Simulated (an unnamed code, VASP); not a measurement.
# TlCl in two plane-wave programs

Aim: how closely do two programs agree when they are given the same cell, functional and k mesh? The cell is generated by rule, not measured, and may not be a known phase. The cell is taken from a series of runs on this material, whose earlier steps may have relaxed, scaled, displaced or heated it; both programs get it as it stands.

Method: plane waves, with VASP 6.6.1 beside it; PBEsol, in the unnamed code.

The structure was built from a prototype and need not be the compound's stable phase.

### Step 1. Set-up

Symmetry: P6_3/mmc, No. 194, hexagonal system. The conventional cell has a = 5.349 Å, b = 5.349 Å, c = 6.300 Å, α = 90.00°, β = 90.00°, γ = 120.00°. Tl has 5 Cl at 3.09 to 3.15 Å nearest. Nearest to Cl lie 5 Tl at 3.09 to 3.15 Å. Farther neighbours and most contacts between anions are not listed.

### Step 2. VASP: zone-centre phonons, PBEsol

Second derivatives magnify differences that forces hide, and they need a tight electronic threshold.

Lines of VASP's logs that name or quote its potential files are left out.

Input file INCAR:

```
SYSTEM = TlCl
PREC = Accurate
ENCUT = 500
EDIFF = 1E-08
NELM = 120
ISMEAR = 0
SIGMA = 0.01
LREAL = .FALSE.
ALGO = Normal
GGA = PS
NBANDS = 26
LORBIT = 11
LWAVE = .FALSE.
LCHARG = .FALSE.
ISIF = 2
IBRION = 8
LASPH = .TRUE.
GGA_COMPAT = .FALSE.
EFERMI = MIDGAP
KPAR = 2
```

Input file POSCAR:

```
TlCl
1.0
    5.3494719830      0.0000000000      0.0000000000
   -2.6747359915      4.6327786341      0.0000000000
    0.0000000000      0.0000000000      6.2997996171
Tl Cl
2 2
Direct
    0.3333333334      0.6666666668      0.2500000000
    0.6666666668      0.3333333334      0.7500000000
    0.6666666668      0.3333333334      0.2500000000
    0.3333333334      0.6666666668      0.7500000000
```

Input file KPOINTS:

```
Automatic mesh
0
Gamma
9 9 6
0 0 0
```

The projector-augmented-wave data sets are Tl_d and Cl (PBE family, release 64).

Command:

```console
$ mpirun -np 2 vasp_std
```

Numbers of over 12 decimals in the logs are rounded to 6 here.

The log of the run:

```text
[banner, memory and clock lines left out]
running    2 mpi-ranks, on    1 nodes
 distrk:  each k-point on    1 cores,    2 groups
 distr:  one band on    1 cores,    1 groups

 POSCAR found type information on POSCAR TlCl
 POSCAR found :  2 types and       4 ions
|                                                                             |
|               ----> ADVICE to this user running VASP <----                  |
|                                                                             |
|     You enforced a specific xc type in the INCAR file but a different       |
|     [... a line on the potential file left out ...]
|     I HOPE YOU KNOW WHAT YOU ARE DOING!                                     |
|                                                                             |

 LDA part: xc-table for (Slater+PW92), standard interpolation
 POSCAR, INCAR and KPOINTS ok, starting setup
 FFT: planning ... GRIDC
 FFT: planning ... GRID_SOFT
 FFT: planning ... GRID
 WAVECAR not read
 entering main loop
       N       E                     dE             d eps       ncg     rms          rms(c)
DAV:   1     0.241063300660E+03    0.24106E+03   -0.18920E+04  2512   0.129E+03
DAV:   2     0.441524005682E+01   -0.23665E+03   -0.23113E+03  3090   0.270E+02
DAV:   3    -0.131187834455E+02   -0.17534E+02   -0.17398E+02  2682   0.635E+01
DAV:   4    -0.134123461988E+02   -0.29356E+00   -0.29327E+00  2704   0.930E+00
DAV:   5    -0.134171439711E+02   -0.47978E-02   -0.47977E-02  2966   0.126E+00    0.532E+00
DAV:   6    -0.127609367640E+02    0.65621E+00   -0.12453E+00  2680   0.518E+00    0.321E+00
DAV:   7    -0.127374280592E+02    0.23509E-01   -0.38133E-01  2518   0.230E+00    0.161E+00
DAV:   8    -0.127505256977E+02   -0.13098E-01   -0.58930E-02  2696   0.137E+00    0.272E-01
DAV:   9    -0.127509235845E+02   -0.39789E-03   -0.16662E-02  2750   0.608E-01    0.125E-01
DAV:  10    -0.127536827233E+02   -0.27591E-02   -0.28228E-03  2582   0.229E-01    0.442E-02
DAV:  11    -0.127546341531E+02   -0.95143E-03   -0.12166E-03  2728   0.145E-01    0.259E-02
DAV:  12    -0.127547149180E+02   -0.80765E-04   -0.14081E-04  2640   0.657E-02    0.228E-02
DAV:  13    -0.127547247483E+02   -0.98303E-05   -0.76244E-05  2794   0.409E-02    0.106E-02
DAV:  14    -0.127547236611E+02    0.10872E-05   -0.21772E-05  2588   0.269E-02    0.283E-03
DAV:  15    -0.127547238496E+02   -0.18853E-06   -0.13011E-06  2760   0.646E-03    0.702E-04
DAV:  16    -0.127547239101E+02   -0.60423E-07   -0.12910E-07  2250   0.169E-03    0.753E-04
DAV:  17    -0.127547239350E+02   -0.24906E-07   -0.33012E-08  2084   0.111E-03    0.139E-04
DAV:  18    -0.127547239376E+02   -0.26480E-08   -0.49082E-09  1382   0.329E-04
   1 F= -.12754724E+02 E0= -.12754724E+02  d E =0.000000E+00
 Linear response reoptimize wavefunctions to high precision
DAV:   1    -0.127547239345E+02    0.31205E-08   -0.47205E-10  1352   0.117E-04
DAV:   2    -0.127547239345E+02   -0.50932E-10   -0.13049E-10  1260   0.530E-05
 Linear response DOF=           4
 Linear response progress:
  Degree of freedom:   1/  4
       N       E                     dE             d eps       ncg     rms          rms(c)
RMM:   1    -0.344473276739E+00   -0.34447E+00   -0.24819E-01 14636   0.310E+00
RMM:   2    -0.345547334002E+00   -0.10741E-02   -0.37399E-03 13439   0.390E-01    0.464E-02
RMM:   3    -0.345388983840E+00    0.15835E-03   -0.92115E-05 15032   0.566E-02    0.256E-02
RMM:   4    -0.345196450677E+00    0.19253E-03   -0.12679E-05 15145   0.199E-02    0.483E-03
RMM:   5    -0.345200396504E+00   -0.39458E-05    0.47397E-07 15379   0.380E-03    0.194E-03
RMM:   6    -0.345224182286E+00   -0.23786E-04    0.56539E-07 14556   0.315E-03    0.689E-04
RMM:   7    -0.345225644660E+00   -0.14624E-05    0.23584E-07 14724   0.852E-04    0.312E-04
RMM:   8    -0.345228202050E+00   -0.25574E-05    0.10674E-07 14634   0.568E-04    0.721E-05
RMM:   9    -0.345228113728E+00    0.88322E-07    0.11778E-07 15326   0.116E-04    0.278E-05
RMM:  10    -0.345227888946E+00    0.22478E-06    0.15429E-08 15393   0.463E-05    0.518E-06
RMM:  11    -0.345227886891E+00    0.20548E-08    0.16078E-08 15553   0.974E-06    0.279E-06
 first order change of Fermi-energy   0.18273E-04
 force on displaced ion       1 direction 1 :  -1.337   0.000   0.000
 Linear response progress:
  Degree of freedom:   2/  4
       N       E                     dE             d eps       ncg     rms          rms(c)
RMM:   1    -0.349098875644E+00   -0.34910E+00   -0.25015E-01  5546   0.308E+00
RMM:   2    -0.349927688722E+00   -0.82881E-03   -0.32405E-03  5029   0.372E-01    0.497E-02
RMM:   3    -0.349713791718E+00    0.21390E-03   -0.71013E-05  5649   0.527E-02    0.284E-02
RMM:   4    -0.349448069893E+00    0.26572E-03   -0.15906E-05  5460   0.211E-02    0.510E-03
RMM:   5    -0.349459335939E+00   -0.11266E-04   -0.52192E-07  5638   0.366E-03    0.235E-03
RMM:   6    -0.349485413485E+00   -0.26078E-04   -0.65683E-07  5302   0.400E-03    0.924E-04
RMM:   7    -0.349487978668E+00   -0.25652E-05   -0.49403E-08  5365   0.107E-03    0.444E-04
RMM:   8    -0.349492468815E+00   -0.44901E-05   -0.28062E-08  5473   0.998E-04    0.123E-04
RMM:   9    -0.349491902190E+00    0.56662E-06    0.34422E-11  5646   0.191E-04    0.550E-05
RMM:  10    -0.349491556758E+00    0.34543E-06   -0.31429E-09  5647   0.127E-04    0.984E-06
RMM:  11    -0.349491607070E+00   -0.50312E-07   -0.35752E-10  5810   0.262E-05    0.545E-06
RMM:  12    -0.349491629268E+00   -0.22198E-07   -0.46805E-10  5671   0.898E-06    0.122E-06
RMM:  13    -0.349491627030E+00    0.22377E-08   -0.24584E-10  4332   0.198E-06    0.379E-07
 first order change of Fermi-energy   0.81875E-05
 force on displaced ion       1 direction 3 :  -0.000   0.000  -1.067
 Linear response progress:
  Degree of freedom:   3/  4
       N       E                     dE             d eps       ncg     rms          rms(c)
RMM:   1    -0.200969832776E+00   -0.20097E+00    0.37564E-02 18462   0.183E+00
RMM:   2    -0.200239793151E+00    0.73004E-03   -0.26997E-03 12828   0.222E-01    0.575E-02
RMM:   3    -0.200590356469E+00   -0.35056E-03   -0.11891E-04 12719   0.473E-02    0.315E-02
RMM:   4    -0.200939529819E+00   -0.34917E-03   -0.77390E-05 12405   0.338E-02    0.948E-03
RMM:   5    -0.200865799206E+00    0.73731E-04   -0.58332E-06 13166   0.104E-02    0.258E-03
RMM:   6    -0.200882375606E+00   -0.16576E-04   -0.21102E-07 13299   0.185E-03    0.140E-03
RMM:   7    -0.200886396641E+00   -0.40210E-05   -0.88742E-08 12382   0.133E-03    0.412E-04
RMM:   8    -0.200885785377E+00    0.61126E-06    0.13297E-07 11711   0.595E-04    0.158E-04
RMM:   9    -0.200885718760E+00    0.66618E-07    0.86937E-08 13525   0.174E-04    0.639E-05
RMM:  10    -0.200885736872E+00   -0.18112E-07   -0.49394E-08 13907   0.656E-05    0.150E-05
RMM:  11    -0.200885659800E+00    0.77072E-07   -0.20233E-09 14051   0.168E-05    0.466E-06
RMM:  12    -0.200885711465E+00   -0.51665E-07   -0.90275E-08 12313   0.814E-06    0.174E-06
RMM:  13    -0.200885687053E+00    0.24412E-07   -0.79007E-09 10416   0.269E-06    0.729E-07
RMM:  14    -0.200885684083E+00    0.29696E-08   -0.12708E-08  8983   0.160E-06    0.237E-07
 first order change of Fermi-energy  -0.70248E-05
 force on displaced ion       3 direction 1 :  -1.107   0.000   0.000
 Linear response progress:
  Degree of freedom:   4/  4
       N       E                     dE             d eps       ncg     rms          rms(c)
RMM:   1    -0.205761240437E+00   -0.20576E+00    0.39630E-02  6622   0.182E+00
RMM:   2    -0.205141671169E+00    0.61957E-03   -0.27865E-03  4870   0.227E-01    0.600E-02
RMM:   3    -0.205523980874E+00   -0.38231E-03   -0.11095E-04  4753   0.447E-02    0.323E-02
RMM:   4    -0.205908465513E+00   -0.38448E-03   -0.53598E-05  4586   0.289E-02    0.892E-03
RMM:   5    -0.205889656004E+00    0.18810E-04   -0.36878E-06  4999   0.104E-02    0.255E-03
RMM:   6    -0.205891003519E+00   -0.13475E-05   -0.10439E-07  4970   0.170E-03    0.131E-03
RMM:   7    -0.205893962490E+00   -0.29590E-05   -0.36522E-08  4771   0.108E-03    0.501E-04
RMM:   8    -0.205893384734E+00    0.57776E-06   -0.12851E-08  4995   0.554E-04    0.106E-04
RMM:   9    -0.205893234329E+00    0.15040E-06   -0.33235E-08  4949   0.229E-04    0.389E-05
RMM:  10    -0.205893178922E+00    0.55408E-07    0.45040E-09  5148   0.100E-04    0.118E-05
RMM:  11    -0.205892992806E+00    0.18612E-06   -0.43713E-09  5055   0.290E-05    0.705E-06
RMM:  12    -0.205893067962E+00   -0.75155E-07   -0.33518E-08  4579   0.126E-05    0.110E-06
RMM:  13    -0.205893047435E+00    0.20527E-07    0.92701E-09  4012   0.258E-06    0.575E-07
RMM:  14    -0.205893050439E+00   -0.30044E-08   -0.78409E-09  3041   0.157E-06    0.157E-07
 first order change of Fermi-energy  -0.23504E-03
 force on displaced ion       3 direction 3 :  -0.000  -0.000  -0.506
 Linear response finished
```

Parts of OUTCAR (step 2):

```text
ion  position               nearest neighbor table
   1  0.333  0.667  0.250-   3 3.09   3 3.09   3 3.09   4 3.15   4 3.15
   2  0.667  0.333  0.750-   4 3.09   4 3.09   4 3.09   3 3.15   3 3.15
   3  0.667  0.333  0.250-   1 3.09   1 3.09   1 3.09   2 3.15   2 3.15
   4  0.333  0.667  0.750-   2 3.09   2 3.09   2 3.09   1 3.15   1 3.15

  LATTYP: Found a hexagonal cell.
 ALAT       =     5.3494719830
 C/A-ratio  =     1.1776488665

 Subroutine GETGRP returns: Found 24 space group operations
 (whereof 12 operations were pure point group operations)

The static configuration has the point symmetry D_3d.
 The point group associated with its full space group is D_6h.

 Found     48 irreducible k-points:

   k-points           NKPTS =     48   k-points in BZ     NKDIM =     48   number of bands    NBANDS=     26

   dimension x,y,z NGX =    40 NGY =   40 NGZ =   48
   dimension x,y,z NGXF=    80 NGYF=   80 NGZF=   96

   ENCUT  =  500.0 eV  36.75 Ry    6.06 a.u.   9.75  9.75 11.49*2*pi/ulx,y,z

   NELECT =      40.0000    total number of electrons

 k-points in reciprocal lattice and weights: Automatic mesh
   0.00000000  0.00000000  0.00000000       0.002
   0.11111111  0.00000000  0.00000000       0.012
   0.22222222 -0.00000000  0.00000000       0.012
   0.33333333  0.00000000  0.00000000       0.012
   0.44444444 -0.00000000  0.00000000       0.012
   0.11111111  0.11111111  0.00000000       0.012
   0.22222222  0.11111111  0.00000000       0.025
   0.33333333  0.11111111  0.00000000       0.025
   0.44444444  0.11111111  0.00000000       0.012
[...]
0.33333333  0.22222222  0.50000000       0.025
   0.33333333  0.33333333  0.50000000       0.004

 average (electrostatic) potential at core
       1 -87.1490       2 -87.1490       3 -93.8352       4 -93.8352

  Total       -0.0495529     -0.0495529     -0.0482115      0.0000000      0.0000000      0.0000000
  in kB       -0.5085115     -0.5085115     -0.4947459      0.0000000      0.0000000      0.0000000
  external PRESSURE =      -0.5039230 kB  Pullay stress =       0.0000000 kB

  energy-cutoff  :      500.00
  volume of cell :      156.13
      direct lattice vectors                 reciprocal lattice vectors
     5.349471983  0.000000000  0.000000000     0.186934337  0.107926590  0.000000000
    -2.674735991  4.632778634  0.000000000     0.000000000  0.215853180  0.000000000
     0.000000000  0.000000000  6.299799617     0.000000000  0.000000000  0.158735208

 POSITION                                       TOTAL-FORCE (eV/Angst)
 -----------------------------------------------------------------------------------
      0.00000      3.08852      1.57495        -0.000000      0.000000     -0.000000
      2.67474      1.54426      4.72485         0.000000     -0.000000      0.000000
      2.67474      1.54426      1.57495         0.000000     -0.000000     -0.000000
      0.00000      3.08852      4.72485        -0.000000      0.000000     -0.000000
 -----------------------------------------------------------------------------------
    total drift:                               -0.000000     -0.000001      0.000000

 Eigenvectors and eigenvalues of the dynamical matrix
 ----------------------------------------------------

   1 f  =    3.142141 THz    19.742653 2PiTHz  104.810537 cm-1    12.994845 meV
             X         Y         Z           dx          dy          dz
      0.000000  3.088519  1.574950     0.271879   -0.000008    0.000000
      2.674736  1.544260  4.724850     0.271879   -0.000008    0.000000
      2.674736  1.544260  1.574950    -0.652750    0.000020    0.000000
      0.000000  3.088519  4.724850    -0.652750    0.000020    0.000000

   2 f  =    3.142141 THz    19.742653 2PiTHz  104.810537 cm-1    12.994845 meV
             X         Y         Z           dx          dy          dz
      0.000000  3.088519  1.574950     0.000008    0.271879    0.000000
      2.674736  1.544260  4.724850     0.000008    0.271879    0.000000
      2.674736  1.544260  1.574950    -0.000020   -0.652750   -0.000000
      0.000000  3.088519  4.724850    -0.000020   -0.652750   -0.000000

   3 f  =    2.858628 THz    17.961289 2PiTHz   95.353564 cm-1    11.822330 meV
             X         Y         Z           dx          dy          dz
      0.000000  3.088519  1.574950    -0.291410    0.000016   -0.000000
      2.674736  1.544260  4.724850     0.291410   -0.000016    0.000000
      2.674736  1.544260  1.574950     0.644267   -0.000036    0.000000
      0.000000  3.088519  4.724850    -0.644267    0.000036    0.000000

   4 f  =    2.858628 THz    17.961289 2PiTHz   95.353564 cm-1    11.822330 meV
             X         Y         Z           dx          dy          dz
      0.000000  3.088519  1.574950    -0.000016   -0.291410    0.000000
      2.674736  1.544260  4.724850     0.000016    0.291410    0.000000
      2.674736  1.544260  1.574950     0.000036    0.644267   -0.000000
      0.000000  3.088519  4.724850    -0.000036   -0.644267   -0.000000

   5 f  =    2.289751 THz    14.386930 2PiTHz   76.377873 cm-1     9.469645 meV
             X         Y         Z           dx          dy          dz
      0.000000  3.088519  1.574950     0.000000   -0.000000   -0.272708
      2.674736  1.544260  4.724850    -0.000000    0.000000   -0.272708
      2.674736  1.544260  1.574950    -0.000000    0.000000    0.652404
      0.000000  3.088519  4.724850     0.000000   -0.000000    0.652404

   6 f  =    1.800477 THz    11.312730 2PiTHz   60.057447 cm-1     7.446171 meV
             X         Y         Z           dx          dy          dz
      0.000000  3.088519  1.574950     0.000000   -0.000000    0.407210
      2.674736  1.544260  4.724850    -0.000000    0.000000   -0.407210
      2.674736  1.544260  1.574950    -0.000000   -0.000000    0.578083
      0.000000  3.088519  4.724850     0.000000    0.000000   -0.578083

   7 f  =    1.020508 THz     6.412038 2PiTHz   34.040468 cm-1     4.220478 meV
             X         Y         Z           dx          dy          dz
      0.000000  3.088519  1.574950     0.000000    0.000000    0.578083
      2.674736  1.544260  4.724850     0.000000   -0.000000   -0.578083
      2.674736  1.544260  1.574950     0.000000    0.000000   -0.407210
      0.000000  3.088519  4.724850    -0.000000   -0.000000    0.407210

   8 f  =    0.650035 THz     4.084293 2PiTHz   21.682849 cm-1     2.688329 meV
             X         Y         Z           dx          dy          dz
      0.000000  3.088519  1.574950     0.644267   -0.000916    0.000000
      2.674736  1.544260  4.724850    -0.644267    0.000916    0.000000
      2.674736  1.544260  1.574950     0.291409   -0.000414    0.000000
      0.000000  3.088519  4.724850    -0.291409    0.000414    0.000000

   9 f  =    0.650035 THz     4.084293 2PiTHz   21.682849 cm-1     2.688329 meV
             X         Y         Z           dx          dy          dz
      0.000000  3.088519  1.574950     0.000916    0.644267   -0.000000
      2.674736  1.544260  4.724850    -0.000916   -0.644267    0.000000
      2.674736  1.544260  1.574950     0.000414    0.291409    0.000000
      0.000000  3.088519  4.724850    -0.000414   -0.291409   -0.000000

  10 f/i=    0.000055 THz     0.000346 2PiTHz    0.001835 cm-1     0.000228 meV
             X         Y         Z           dx          dy          dz
      0.000000  3.088519  1.574950     0.549067    0.352998   -0.000000
      2.674736  1.544260  4.724850     0.549067    0.352998   -0.000000
      2.674736  1.544260  1.574950     0.228694    0.147028   -0.000000
      0.000000  3.088519  4.724850     0.228694    0.147028   -0.000000

  11 f/i=    0.000055 THz     0.000346 2PiTHz    0.001835 cm-1     0.000228 meV
             X         Y         Z           dx          dy          dz
      0.000000  3.088519  1.574950    -0.352998    0.549067    0.000000
      2.674736  1.544260  4.724850    -0.352998    0.549067    0.000000
      2.674736  1.544260  1.574950    -0.147028    0.228694    0.000000
      0.000000  3.088519  4.724850    -0.147028    0.228694    0.000000

  12 f/i=    0.002950 THz     0.018532 2PiTHz    0.098386 cm-1     0.012198 meV
             X         Y         Z           dx          dy          dz
      0.000000  3.088519  1.574950    -0.000000   -0.000000   -0.652404
      2.674736  1.544260  4.724850    -0.000000   -0.000000   -0.652404
      2.674736  1.544260  1.574950    -0.000000   -0.000000   -0.272708
      0.000000  3.088519  4.724850    -0.000000   -0.000000   -0.272708

 ELASTIC MODULI CONTR FROM IONIC RELAXATION (kBar)
 Direction    XX          YY          ZZ          XY          YZ          ZX
 --------------------------------------------------------------------------------
 XX         -34.0239     34.0239     -0.0000     -0.0000      0.0000      0.0000
 YY          34.0239    -34.0239      0.0000      0.0000      0.0000      0.0000
 ZZ          -0.0000      0.0000     -0.0000      0.0000      0.0000      0.0000
 XY          -0.0000      0.0000      0.0000    -34.0239      0.0000      0.0000
 YZ           0.0000      0.0000      0.0000      0.0000      0.0000      0.0000
 ZX           0.0000      0.0000      0.0000      0.0000      0.0000      0.0000
 --------------------------------------------------------------------------------
```

(Continued in part 2 of 2.)

[Lines on the potential files, build, host, timing and source positions are cut from VASP's logs without a mark.]

[Logs are printed without paths, hosts, clocks, repeated set-up lines and the standing remarks that a program may print on its own settings, such as how far it seeks lower states.]

[Hosts, paths, dates, database ids (printed as entryN), source tags and the programs' standing remarks are cut or masked in the printed files.]

[VASP runs that did not converge can be left out without a line of their own.]
